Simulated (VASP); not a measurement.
Method: LDA (Ceperley-Alder, Perdew-Zunger), VASP's LDA PAW potentials (set 64) (plane waves; VASP 6.6.1).

The input files of a VASP run:

### POSCAR
```
MnAs
1
    3.7474800000     0.0000000000     0.0000000000
   -1.8737400000     3.2454130000     0.0000000000
    0.0000000000     0.0000000000     5.7162300000
Mn As
2 2
Direct
  0.0101960000   0.0136840000  -0.0071340000
  0.0151480000   0.0019370000   0.5192440000
  0.6443760000   0.3195980000   0.7444530000
  0.3302800000   0.6647810000   0.2434370000
```

KPOINTS:
```
kpoints
0
Gamma
  5 5 3
0 0 0
```

**INCAR**
```
! general
SYSTEM  = MnAs
PREC    = Accurate
ENCUT   = 600
LREAL   = .False.
LASPH   = .True.

! electronic loop
EDIFF   = 1E-6
NELM    = 100
ALGO    = Normal
LMAXMIX = 4

! smearing
ISMEAR  = -1
SIGMA   = 0.1

! spin
ISPIN   = 2

! ions
ISIF    = 2

! output
LWAVE   = .False.
LCHARG  = .False.
LORBIT  = 11
```

POTCAR, in this order: Mn_pv As (LDA.64 set). Program: vasp_std. The INCAR's line for the spin-polarised start is left out here.

Output

File OSZICAR:
```
       N       E                     dE             d eps       ncg     rms          rms(c)
DAV:   1     0.363859047735E+03    0.36386E+03   -0.20972E+04  3952   0.164E+03
DAV:   2    -0.105303611938E+02   -0.37439E+03   -0.36113E+03  3962   0.440E+02
DAV:   3    -0.329383944987E+02   -0.22408E+02   -0.21703E+02  4560   0.113E+02
DAV:   4    -0.335130236167E+02   -0.57463E+00   -0.57186E+00  4366   0.169E+01
DAV:   5    -0.335203383229E+02   -0.73147E-02   -0.73122E-02  4484   0.228E+00    0.181E+01
DAV:   6    -0.349370866916E+02   -0.14167E+01   -0.37834E+01  4160   0.619E+01    0.230E+01
DAV:   7    -0.307324346586E+02    0.42047E+01   -0.18311E+01  4112   0.464E+01    0.553E+00
DAV:   8    -0.309460905170E+02   -0.21366E+00   -0.21439E+00  4544   0.121E+01    0.605E+00
DAV:   9    -0.307764972282E+02    0.16959E+00   -0.11663E+00  4826   0.107E+01    0.295E+00
DAV:  10    -0.307449850480E+02    0.31512E-01   -0.14855E-01  4376   0.361E+00    0.107E+00
DAV:  11    -0.307458905381E+02   -0.90549E-03   -0.14438E-02  4312   0.976E-01    0.533E-01
DAV:  12    -0.307460463081E+02   -0.15577E-03   -0.18177E-03  4194   0.472E-01    0.237E-01
DAV:  13    -0.307460618127E+02   -0.15505E-04   -0.56829E-04  4510   0.287E-01    0.725E-02
DAV:  14    -0.307460687113E+02   -0.68986E-05   -0.95108E-05  4552   0.104E-01    0.226E-02
DAV:  15    -0.307460684452E+02    0.26612E-06   -0.98703E-06  4166   0.342E-02
   1 F= -.30746068E+02 E0= -.30687458E+02  d E =-.117220E+00  mag=     5.8606
```

File OUTCAR:
```
------------------------ aborting loop because EDIFF is reached ----------------------------------------
  FORCE on cell =-STRESS in cart. coord.  units (eV):
  Direction    XX          YY          ZZ          XY          YZ          ZX
  --------------------------------------------------------------------------------------
  Total       -5.8895683     -6.2878845     -7.0805201      0.3621339      0.1564576      0.2229402
  in kB     -135.7297518   -144.9092629   -163.1761754      8.3456619      3.6056879      5.1378329
  external PRESSURE =    -147.9383967 kB  Pullay stress =       0.0000000 kB
  volume of cell :       69.52
      direct lattice vectors                 reciprocal lattice vectors
     3.747480000  0.000000000  0.000000000     0.266845987  0.154063597  0.000000000
    -1.873740000  3.245413000  0.000000000     0.000000000  0.308127194  0.000000000
     0.000000000  0.000000000  5.716230000     0.000000000  0.000000000  0.174940477
 POSITION                                       TOTAL-FORCE (eV/Angst)
 -----------------------------------------------------------------------------------
      0.01257      0.04441      5.67545        -0.221771     -0.282147      0.296334
      0.05314      0.00629      2.96812        -0.463230     -0.214736     -0.701033
      1.81594      1.03723      4.25546         0.608863      0.400077      0.239062
     -0.00791      2.15749      1.39154         0.076138      0.096806      0.165637
 -----------------------------------------------------------------------------------
    total drift:                               -0.001579      0.000346     -0.000154
  FREE ENERGIE OF THE ION-ELECTRON SYSTEM (eV)
  ---------------------------------------------------
  free  energy   TOTEN  =       -30.7460684452 eV

  energy  without entropy=      -30.6288480735  energy(sigma->0) =      -30.68745826

 total charge

# of ion       s       p       d       tot
------------------------------------------
    1        0.280   6.228   5.085  11.594
    2        0.281   6.229   5.092  11.601
    3        1.229   1.508   0.055   2.793
    4        1.237   1.466   0.041   2.744
--------------------------------------------------
tot          3.028  15.431  10.274  28.733

 magnetization (x)

# of ion       s       p       d       tot
------------------------------------------
    1        0.029   0.017   2.907   2.953
    2        0.028   0.017   2.888   2.933
    3        0.007  -0.118   0.009  -0.103
    4        0.009  -0.108   0.007  -0.092
--------------------------------------------------
tot          0.073  -0.192   5.811   5.692
```
(Selected blocks of OUTCAR.)

The run has a spin-polarised start. Other spin orders were not tried in this run.

The structure comes from a computed database's MnAs entry; how it stands against other phases isn't given here. The cell was not relaxed at this level, atoms are displaced from their ideal sites. The k-mesh is coarse (spacing up to 0.39 per Å, 2π included), so the numbers may not be converged in it. The run is one of a series of settings (ENCUT = 600 against the base run), some of them coarse on purpose.
